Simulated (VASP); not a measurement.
Calculation: HSE06 screened hybrid, VASP's PBE PAW potentials (set 64) (plane waves; VASP 6.6.1).

VASP ran on this input.

**KPOINTS**
```
Automatic mesh
0
Gamma
1 1 1
0 0 0
```

**POSCAR**
```
GaGe63
1
   11.5673955220     0.0000000000     0.0000000000
    0.0000000000    11.5673955220     0.0000000000
    0.0000000000     0.0000000000    11.5673955220
Ge Ga
63 1
Direct
  0.5000433307   0.0000890218   0.0000874610
  0.6250290315   0.1249850617   0.1250879273
  0.7499283082   0.2499548873   0.9998282427
  0.8751826268   0.3748370230   0.1248487660
  0.7499342586   0.9995581414   0.2501473150
  0.8752167768   0.1248060263   0.3748346976
  0.0000096620   0.9999753370   0.0000040269
  0.1248721521   0.1249309256   0.1249224134
  0.2501760281   0.2500743007   0.0004614952
  0.3753733700   0.3752792557   0.1255427517
  0.4999769332   0.4999168001   0.0000432759
  0.6247555903   0.6247958237   0.1251669990
  0.7499442793   0.7499461174   0.0003162059
  0.8750766863   0.8751498146   0.1249096448
  0.2501840619   0.0005583728   0.2501837998
  0.3753651947   0.1257541164   0.3753222985
  0.5009039741   0.2507745975   0.2508044468
  0.6247776037   0.3761977928   0.3761484649
  0.7499540537   0.4998326859   0.2501641191
  0.8746597440   0.6249836178   0.3754050598
  0.4999983060   0.0000082028   0.4999557162
  0.6246909285   0.1253233559   0.6247612827
  0.7499455115   0.2501715271   0.4997535076
  0.8749520875   0.3751774882   0.6248194699
  0.7498767593   0.0003896191   0.7498419618
  0.8750670073   0.1249362348   0.8751124226
  0.9999820042   0.4999394788   0.0001550517
  0.1248061144   0.6251610659   0.1249035214
  0.2500021113   0.7500020857   0.9998151020
  0.3747679936   0.8753483856   0.1248068024
  0.0004445626   0.2501029521   0.2501206800
  0.1254441696   0.3753189596   0.3752841472
  0.2505166119   0.5005490269   0.2504538502
  0.3756449884   0.6249306542   0.3756583603
  0.4997878656   0.7499056129   0.2501306970
  0.6249112463   0.8746561387   0.3754467923
  0.9999381591   0.9999722037   0.4999935486
  0.1248423443   0.1248407780   0.6250918814
  0.2503442564   0.2503928874   0.5006622644
  0.3747720817   0.3757207883   0.6256876690
  0.6244988090   0.6242053445   0.6255313127
  0.7493860201   0.7492696056   0.5008474399
  0.8749775022   0.8750992560   0.6250600693
  0.2500933820   0.9996395614   0.7499121747
  0.3748295378   0.1247374261   0.8752921064
  0.4997303534   0.2500532287   0.7500437354
  0.6247612288   0.3750903220   0.8750142263
  0.7502038498   0.4998971255   0.7503023448
  0.8753743753   0.6252341502   0.8753809103
  0.9996632139   0.7499645598   0.2501205691
  0.1247376983   0.8753604572   0.3748092149
  0.0000266437   0.4999637548   0.4999312852
  0.1250364219   0.6249635494   0.6246913972
  0.2501790678   0.7499300994   0.4996405708
  0.3752244750   0.8748552157   0.6248306027
  0.9997780504   0.2499840010   0.7499353026
  0.1245015499   0.3747616215   0.8755372594
  0.2495049733   0.5001702671   0.7505518770
  0.3751659313   0.6250121252   0.8750855655
  0.5002325848   0.7499500854   0.7500915861
  0.6251467898   0.8753528417   0.8753000197
  0.0002874128   0.7499966306   0.7498617219
  0.1248767452   0.8751411459   0.8751062695
  0.4995316080   0.5000224601   0.5007132987
```

INCAR:
```
! general
SYSTEM   = GaGe63
PREC     = Normal
ENCUT    = 400
LREAL    = Auto
LASPH    = .TRUE.
ISYM     = 0
NELECT   = 254.0

! electronic loop
EDIFF    = 1E-5
NELM     = 50
NELMIN   = 4
ALGO     = Normal
LMAXMIX  = 4

! smearing
ISMEAR   = 0
SIGMA    = 0.05

! functional
GGA      = PE
LHFCALC  = .TRUE.
AEXX     = 0.25
HFSCREEN = 0.2
PRECFOCK = Fast

! ions
ISIF     = 0

! output
LWAVE    = .FALSE.
LCHARG   = .FALSE.
```

POTCAR, in this order: Ge Ga (PBE.64 set). Program: vasp_gam. Read from the step before: WAVECAR.

The run wrote:

**OSZICAR**
```
       N       E                     dE             d eps       ncg     rms          rms(c)
DAV:   1    -0.334064251174E+03   -0.33406E+03   -0.21587E+01   320   0.116E+01    0.694E+00
DAV:   2    -0.334362171133E+03   -0.29792E+00   -0.57625E-01   336   0.103E+00    0.467E+00
DAV:   3    -0.334438741601E+03   -0.76570E-01   -0.33508E-01   360   0.384E-01    0.297E+00
DAV:   4    -0.334478684774E+03   -0.39943E-01   -0.52741E-02   336   0.374E-01    0.179E+00
DAV:   5    -0.334461622390E+03    0.17062E-01   -0.23418E-02   352   0.278E-01    0.101E+00
DAV:   6    -0.334458736456E+03    0.28859E-02   -0.66126E-03   344   0.145E-01    0.606E-01
DAV:   7    -0.334462650782E+03   -0.39143E-02   -0.33969E-03   352   0.977E-02    0.413E-01
DAV:   8    -0.334466106681E+03   -0.34559E-02   -0.75043E-03   352   0.979E-02    0.287E-01
DAV:   9    -0.334466083004E+03    0.23677E-04   -0.50470E-03   352   0.831E-02    0.181E-01
DAV:  10    -0.334466235012E+03   -0.15201E-03   -0.51171E-03   352   0.564E-02    0.119E-01
DAV:  11    -0.334467152651E+03   -0.91764E-03   -0.65297E-03   352   0.365E-02    0.104E-01
DAV:  12    -0.334468513921E+03   -0.13613E-02   -0.86430E-03   352   0.335E-02    0.114E-01
DAV:  13    -0.334470337477E+03   -0.18236E-02   -0.11595E-02   360   0.385E-02    0.130E-01
DAV:  14    -0.334472818829E+03   -0.24814E-02   -0.15465E-02   352   0.439E-02    0.151E-01
DAV:  15    -0.334476030818E+03   -0.32120E-02   -0.19471E-02   352   0.493E-02    0.176E-01
DAV:  16    -0.334479608551E+03   -0.35777E-02   -0.21693E-02   352   0.562E-02    0.201E-01
DAV:  17    -0.334482737072E+03   -0.31285E-02   -0.20336E-02   352   0.641E-02    0.216E-01
DAV:  18    -0.334484675264E+03   -0.19382E-02   -0.15649E-02   352   0.705E-02    0.213E-01
DAV:  19    -0.334485314157E+03   -0.63889E-03   -0.98281E-03   352   0.720E-02    0.191E-01
DAV:  20    -0.334485121163E+03    0.19299E-03   -0.50114E-03   352   0.667E-02    0.156E-01
DAV:  21    -0.334484668014E+03    0.45315E-03   -0.20384E-03   360   0.558E-02    0.115E-01
DAV:  22    -0.334484303738E+03    0.36428E-03   -0.65954E-04   352   0.420E-02    0.760E-02
DAV:  23    -0.334484128365E+03    0.17537E-03   -0.24815E-04   352   0.284E-02    0.429E-02
DAV:  24    -0.334484098982E+03    0.29383E-04   -0.22066E-04   344   0.169E-02    0.195E-02
DAV:  25    -0.334484136833E+03   -0.37851E-04   -0.26100E-04   256   0.914E-03    0.119E-02
DAV:  26    -0.334484183881E+03   -0.47048E-04   -0.25459E-04   192   0.716E-03    0.167E-02
DAV:  27    -0.334484214317E+03   -0.30436E-04   -0.19657E-04   208   0.754E-03    0.195E-02
DAV:  28    -0.334484225532E+03   -0.11214E-04   -0.12468E-04   224   0.801E-03    0.190E-02
DAV:  29    -0.334484224826E+03    0.70591E-06   -0.65075E-05   200   0.774E-03
   1 F= -.33448422E+03 E0= -.33448227E+03  d E =-.391318E-02
```

File OUTCAR:
```
------------------------ aborting loop because EDIFF is reached ----------------------------------------
  volume of cell :     1547.77
      direct lattice vectors                 reciprocal lattice vectors
    11.567395522  0.000000000  0.000000000     0.086449884  0.000000000  0.000000000
     0.000000000 11.567395522  0.000000000     0.000000000  0.086449884  0.000000000
     0.000000000  0.000000000 11.567395522     0.000000000  0.000000000  0.086449884
 POSITION                                       TOTAL-FORCE (eV/Angst)
 -----------------------------------------------------------------------------------
      5.78420      0.00103      0.00101         0.025713     -0.039206      0.011534
      7.22996      1.44575      1.44694        -0.070882      0.033350      0.004611
      8.67472      2.89133     11.56541         0.015866     -0.028795      0.041322
     10.12358      4.33589      1.44418        -0.031928      0.098419      0.011783
      8.67479     11.56228      2.89355         0.016420      0.007454     -0.004152
     10.12398      1.44368      4.33586        -0.018947      0.035551      0.092472
      0.00011     11.56711      0.00005         0.016238     -0.029091      0.000311
      1.44445      1.44513      1.44503         0.010636      0.063001      0.030674
      2.89389      2.89271      0.00534         0.030624     -0.023276     -0.021852
      4.34209      4.34100      1.45220        -0.032181      0.016655      0.030390
      5.78343      5.78274      0.00050         0.015072     -0.020343      0.005906
      7.22680      7.22726      1.44786        -0.001805      0.047841      0.033497
      8.67490      8.67492      0.00366         0.010300     -0.041366     -0.031983
     10.12236     10.12320      1.44488        -0.046370      0.004661      0.031198
      2.89398      0.00646      2.89397         0.025737     -0.062514     -0.003196
      4.34200      1.45465      4.34150        -0.029447      0.032904     -0.046692
      5.79415      2.90081      2.90115         0.103661     -0.063266     -0.025357
      7.22705      4.35163      4.35106        -0.067198      0.068556      0.113057
      8.67502      5.78176      2.89375         0.036191     -0.131386     -0.002284
     10.11754      7.22943      4.34246        -0.022966      0.037688     -0.064475
      5.78368      0.00009      5.78319         0.014280     -0.024443      0.001626
      7.22605      1.44966      7.22686         0.003595      0.042309      0.047885
      8.67492      2.89383      5.78085         0.046553     -0.058702     -0.196067
     10.12092      4.33983      7.22753        -0.035406      0.008179      0.052707
      8.67412      0.00451      8.67372         0.018985     -0.070456      0.014853
     10.12225      1.44519     10.12277        -0.046914      0.058850     -0.037108
     11.56719      5.78300      0.00179         0.020263     -0.045581      0.012169
      1.44368      7.23149      1.44481        -0.010591     -0.013373      0.009644
      2.89187      8.67557     11.56526         0.026895     -0.039900      0.044375
      4.33509     10.12550      1.44369         0.034010      0.027360      0.010983
      0.00514      2.89304      2.89324        -0.014000     -0.028281     -0.004991
      1.45106      4.34146      4.34106        -0.013260      0.009688     -0.057542
      2.89782      5.79005      2.89710         0.000867      0.052039     -0.011176
      4.34523      7.22882      4.34539        -0.007199      0.011978      0.109118
      5.78124      8.67445      2.89336        -0.066801     -0.016279     -0.001379
      7.22860     10.11749      4.34294        -0.008225      0.021310     -0.064867
     11.56668     11.56707      5.78362         0.021079     -0.040100      0.006423
      1.44410      1.44408      7.23069        -0.027517      0.020927     -0.093432
      2.89583      2.89639      5.79136        -0.015877     -0.058694      0.211184
      4.33514      4.34611      7.23758         0.029493      0.083846     -0.158148
      7.22382      7.22043      7.23577        -0.070062      0.011360     -0.141682
      8.66844      8.66710      5.79350         0.055298      0.004481      0.200352
     10.12121     10.12262      7.23032        -0.010920      0.047194     -0.088865
      2.89293     11.56323      8.67453         0.020235      0.007532      0.012731
      4.33580      1.44289     10.12485         0.028735      0.048376     -0.008558
      5.78058      2.89246      8.67605        -0.081146     -0.039457      0.009241
      7.22686      4.33882     10.12164         0.000560      0.016665     -0.042277
      8.67790      5.78251      8.67904         0.027995      0.063924      0.009256
     10.12580      7.23233     10.12588        -0.036754     -0.014706     -0.014979
     11.56350      8.67514      2.89324         0.055792     -0.036797     -0.004393
      1.44289     10.12564      4.33557        -0.018907      0.041467      0.089737
      0.00031      5.78328      5.78290         0.015374     -0.021213      0.002214
      1.44635      7.22920      7.22605        -0.003239      0.049697      0.058369
      2.89392      8.67474      5.77954        -0.000303     -0.012151     -0.197438
      4.34037     10.11980      7.22766        -0.041896      0.018907      0.048803
     11.56483      2.89166      8.67480         0.054966     -0.033923      0.016401
      1.44016      4.33502     10.12769        -0.002180      0.098196     -0.004115
      2.88612      5.78567      8.68193         0.014635     -0.148952      0.000834
      4.33969      7.22976     10.12246        -0.036637      0.037167     -0.038714
      5.78639      8.67497      8.67661         0.119573     -0.022457      0.009603
      7.23132     10.12555     10.12494        -0.073835      0.029105     -0.006738
      0.00332      8.67551      8.67395        -0.025985     -0.032866      0.014084
      1.44450     10.12310     10.12270         0.006163      0.006651     -0.037869
      5.77828      5.78396      5.79195         0.047576     -0.065716      0.010985
 -----------------------------------------------------------------------------------
    total drift:                                0.032432     -0.006794      0.021618
  FREE ENERGIE OF THE ION-ELECTRON SYSTEM (eV)
  ---------------------------------------------------
  free  energy   TOTEN  =      -334.4842248259 eV

  energy  without entropy=     -334.4803116494  energy(sigma->0) =     -334.48226824

  exchange ACFDT corr.  =         0.00000000  see jH, gK, PRB 81, 115126
```
(Selected blocks of OUTCAR.)

The cell is charged, with a uniform compensating background. The supercell is sampled at Γ alone, which is coarse: total energies, pressure and levels can be off, energies of defects by several tenths of an eV.

The cell is a supercell with a defect, built from Ge (diamond): Ga_Ge, charge +1. Ga is a shallow acceptor in Ge, so this charge means two holes at the top of the host's valence band, not an emptied deep defect level. The cell's shape comes from a PBE relaxation. The run is not spin-polarised, so no state with unpaired spins was tried.
